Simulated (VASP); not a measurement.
# Dy in VASP: single point with PBE

Aim: the single point of Dy with PBE.

Program: VASP 6.6.1. These are calculated values, not measurements. Logs are shortened: lines on timing, memory, paths and dates and some standing lists are left out, and cuts for length are marked.

## (1) The cell of the first run

The cell holds a cluster in a box, 1 atom: a = 11.000 Å, b = 11.000 Å, c = 11.000 Å, α = 90.00°, β = 90.00°, γ = 90.00°.

## (2) Single point, PBE

INCAR reads:

```
SYSTEM = Dy
ALGO = Normal ; EDIFF = 1E-6
ENCUT = 520 ; GGA = PE
GGA_COMPAT = .FALSE. ; ISIF = 2
ISMEAR = -1 ; LASPH = .TRUE.
LCHARG = .FALSE. ; LMAXMIX = 6
LREAL = .FALSE. ; LWAVE = .FALSE.
NBANDS = 16 ; NELM = 200
PREC = Accurate ; SIGMA = 0.1
```

KPOINTS reads:

```
k-points
0
G
  1 1 1
  0 0 0
```

POSCAR reads:

```
Dy
1.0
   11.0000000000      0.0000000000      0.0000000000
    0.0000000000     11.0000000000      0.0000000000
    0.0000000000      0.0000000000     11.0000000000
Dy
1
Direct
    0.5100000000      0.5200000000      0.4900000000
```

Potentials or basis: VASP PAW PBE potentials, release 64 (Dy).

On the command line:

```console
$ cat potpaw_PBE.64/Dy/POTCAR > POTCAR
$ mpirun -np 1 vasp_gam > vasp.out
```

OUTCAR:

```text
SYSTEM = Dy
   EDIFF = 1E-6
   ENCUT = 520
   GGA = PE
   ISIF = 2
   ISMEAR = -1
   LASPH = .TRUE.
   LREAL = .FALSE.
   NELM = 200
   PREC = Accurate

 ion  position               nearest neighbor table
   1  0.510  0.520  0.490-

  LATTYP: Found a simple cubic cell.
 ALAT       =    11.0000000000

  Lattice vectors:

 A1 = (  11.0000000000,   0.0000000000,   0.0000000000)
 A2 = (   0.0000000000,  11.0000000000,   0.0000000000)
 A3 = (   0.0000000000,   0.0000000000,  11.0000000000)

Analysis of symmetry for initial positions (statically):
=====================================================================
 Subroutine PRICEL returns:
 Original cell was already a primitive cell.

 Routine SETGRP: Setting up the symmetry group for a
 simple cubic supercell.

 Subroutine GETGRP returns: Found 48 space group operations
 (whereof  2 operations were pure point group operations)
 out of a pool of 48 trial point group operations.

The static configuration has the point symmetry C_1h.
 The point group associated with its full space group is O_h .

Analysis of symmetry for dynamics (positions and initial velocities):
=====================================================================
 Subroutine PRICEL returns:
 Original cell was already a primitive cell.

 Routine SETGRP: Setting up the symmetry group for a
 simple cubic supercell.

 Subroutine GETGRP returns: Found 48 space group operations
 (whereof  2 operations were pure point group operations)
 out of a pool of 48 trial point group operations.

The dynamic configuration has the point symmetry C_1h.
 The point group associated with its full space group is O_h .

 Subroutine INISYM returns: Found 48 space group operations
 (whereof  2 operations are pure point group operations),
 and found     1 'primitive' translations

----------------------------------------------------------------------------------------

                                     Primitive cell

  volume of cell :    1331.0000

  direct lattice vectors                    reciprocal lattice vectors
    11.000000000  0.000000000  0.000000000     0.090909091  0.000000000  0.000000000
     0.000000000 11.000000000  0.000000000     0.000000000  0.090909091  0.000000000
     0.000000000  0.000000000 11.000000000     0.000000000  0.000000000  0.090909091

  length of vectors
    11.000000000 11.000000000 11.000000000     0.090909091  0.090909091  0.090909091

  position of ions in fractional coordinates (direct lattice)
     0.510000000  0.520000000  0.490000000

  ion indices of the primitive-cell ions
   primitive index   ion index
                 1           1

----------------------------------------------------------------------------------------

 KPOINTS: k-points

Automatic generation of k-mesh.
 Grid dimensions read from file:
 generate k-points for:    1    1    1

 Generating k-lattice:

  Cartesian coordinates                     Fractional coordinates (reciprocal lattice)
     0.090909091  0.000000000  0.000000000     1.000000000  0.000000000  0.000000000
     0.000000000  0.090909091  0.000000000     0.000000000  1.000000000  0.000000000
     0.000000000  0.000000000  0.090909091     0.000000000  0.000000000  1.000000000

  Length of vectors
     0.090909091  0.090909091  0.090909091

  Shift w.r.t. Gamma in fractional coordinates (k-lattice)
     0.000000000  0.000000000  0.000000000

 Subroutine IBZKPT returns following result:
 ===========================================

 Found      1 irreducible k-points:

 Following reciprocal coordinates:
            Coordinates               Weight
  0.000000  0.000000  0.000000      1.000000
   k-points           NKPTS =      1   k-points in BZ     NKDIM =      1   number of bands    NBANDS=     16
   number of dos      NEDOS =    301   number of ions     NIONS =      1
   total plane-waves  NPLWV = 592704
   dimension x,y,z NGX =    84 NGY =   84 NGZ =   84
   dimension x,y,z NGXF=   168 NGYF=  168 NGZF=  168
   ions per type =               1
   NGX,Y,Z   is equivalent  to a cutoff of  12.70, 12.70, 12.70 a.u.
   NGXF,Y,Z  is equivalent  to a cutoff of  25.39, 25.39, 25.39 a.u.
 SYSTEM =  Dy
   PREC   = accura    normal or accurate (medium, high low for compatibility)
   ISTART =      0    job   : 0-new  1-cont  2-samecut
   ICHARG =      2    charge: 1-file 2-atom 10-const
   ISPIN  =      1    spin polarized calculation?
   LNONCOLLINEAR =      F non collinear calculations
   LSORBIT =      F    spin-orbit coupling
   LASPH  =      T    aspherical Exc in radial PAW
   ENCUT  =  520.0 eV  38.22 Ry    6.18 a.u.  20.45 20.45 20.45*2*pi/ulx,y,z
   NELM   =    200;   NELMIN=  2; NELMDL= -5     # of ELM steps
   EDIFF  = 0.1E-05   stopping-criterion for ELM
   LREAL  =      F    real-space projection
   EDIFFG = 0.1E-04   stopping-criterion for IOM
   NSW    =      0    number of steps for IOM
   IBRION =     -1    ionic relax: 0-MD 1-quasi-New 2-CG
   NFREE  =      0    steps in history (QN), initial steepest desc. (CG)
   ISIF   =      2    stress and relaxation
   ISYM   =      2    0-nonsym 1-usesym 2-fastsym
   POTIM  = 0.5000    time-step for ionic-motion
   TEBEG  =    0.0;   TEEND  =   0.0 temperature during run
   PSTRESS=    0.0 pullay stress
   NELECT =      20.0000    total number of electrons
   NUPDOWN=      -1.0000    fix difference up-down
   EMIN   =  10.00;   EMAX   =-10.00  energy-range for DOS
   EFERMI =   0.00;   METHOD = LEGACY
   ISMEAR =    -1;   SIGMA  =   0.10  broadening in eV -4-tet -1-fermi 0-gaus
   EFERMI_NEDOS =   21; number of points for ismear=-14 and -15
   IALGO  =     38    algorithm
   IMIX   =      4    mixing-type and parameters
     AMIX     =   0.40;   BMIX     =  1.00
     AMIX_MAG =   1.60;   BMIX_MAG =  1.00
  volume/ion in A,a.u.               =    1331.00      8982.03
  Fermi-wavevector in a.u.,A,eV,Ry     =   0.403979  0.763410  2.220458  0.163199
  Thomas-Fermi vector in A             =   1.355293
   LORBIT       =      0    0 simple, 1 ext, 2 COOP (PROOUT), +10 PAW based schemes
   GGA     = PE    functional components
   LHFCALC =     F    Hartree Fock is set to
   AEXX    =    0.0000 exact exchange contribution
   IVDW    =     0    specifies the selected vdW correction
   LEPSILON=     F    determine dielectric tensor
   LRPA    =     F    only Hartree local field effects (RPA)
 non-spin polarized calculation
  energy-cutoff  :      520.00
  volume of cell :     1331.00
 maximum number of plane-waves:     17913
 NGX is ok and might be reduce to    84
   NGX = 41   NGY = 41   NGZ = 41

 number of electron      19.9999993 magnetization

 Free energy of the ion-electron system (eV)
  ---------------------------------------------------
  ext. energy  EPLUGINS =         0.00000000
  ---------------------------------------------------
  free energy    TOTEN  =        -2.39188087 eV

  energy without entropy =       -1.55388868  energy(sigma->0) =       -1.97288478

 E-fermi :  -2.7373     XC(G=0):  -1.2266

 val. band max:       -2.8289025765   @ k =   0.0000   0.0000   0.0000
 cond. band min:      -1.0222665528   @ k =   0.0000   0.0000   0.0000
 fundamental gap:      1.8066360236
 Fermi energy:        -2.7372681937

 k-point     1 :       0.0000    0.0000    0.0000
  band No.  band energies     occupation
      1     -48.7822      2.00000
      2     -25.2032      2.00000
      3     -25.2032      2.00000
      4     -25.2032      2.00000
      5      -3.5679      1.99951
      6      -2.8289      1.42871
      7      -2.8289      1.42867
      8      -2.8289      1.42867
      9      -2.8289      1.42866
     10      -2.8289      1.42860
     11      -2.8289      1.42860
     12      -2.8289      1.42859
     13      -1.0223      0.00000
     14      -1.0166      0.00000
     15      -0.9854      0.00000
     16      -0.9854      0.00000

------------------------ aborting loop because EDIFF is reached ----------------------------------------

  FORCE on cell =-STRESS in cart. coord.  units (eV):
  Direction    XX          YY          ZZ          XY          YZ          ZX
  --------------------------------------------------------------------------------------
  -------------------------------------------------------------------------------------
  Total       -0.1216884     -0.1216884     -0.1216884      0.0000000     -0.0000000      0.0000000
  in kB       -0.1464812     -0.1464812     -0.1464812      0.0000000     -0.0000000      0.0000000
  external PRESSURE =      -0.1464812 kB  Pullay stress =       0.0000000 kB

 VOLUME and BASIS-vectors are now :
 -----------------------------------------------------------------------------
  energy-cutoff  :      520.00
  volume of cell :     1331.00
      direct lattice vectors                 reciprocal lattice vectors
    11.000000000  0.000000000  0.000000000     0.090909091  0.000000000  0.000000000
     0.000000000 11.000000000  0.000000000     0.000000000  0.090909091  0.000000000
     0.000000000  0.000000000 11.000000000     0.000000000  0.000000000  0.090909091

 POSITION                                       TOTAL-FORCE (eV/Angst)
 -----------------------------------------------------------------------------------
      5.61000      5.72000      5.39000         0.000000      0.000000      0.000000
 -----------------------------------------------------------------------------------
    total drift:                                0.000018     -0.000008     -0.000018

  FREE ENERGIE OF THE ION-ELECTRON SYSTEM (eV)
  ---------------------------------------------------
  free  energy   TOTEN  =        -2.3918808734 eV

  energy  without entropy=       -1.5538886830  energy(sigma->0) =       -1.97288478
```

Wall time 5.9 min (1 thread of Intel Xeon Platinum 8559C (Emerald Rapids), shared host); peak memory 0.98 GiB.

What came out:

- Free energy: -2.3919 eV
- Gap between the frontier levels: zero (filled and empty bands touch)

Caveat: spin-orbit coupling is left out, which moves the levels of the heavy elements. Spin polarisation is off, so any magnetic state and its effect on volume and gap are missing.
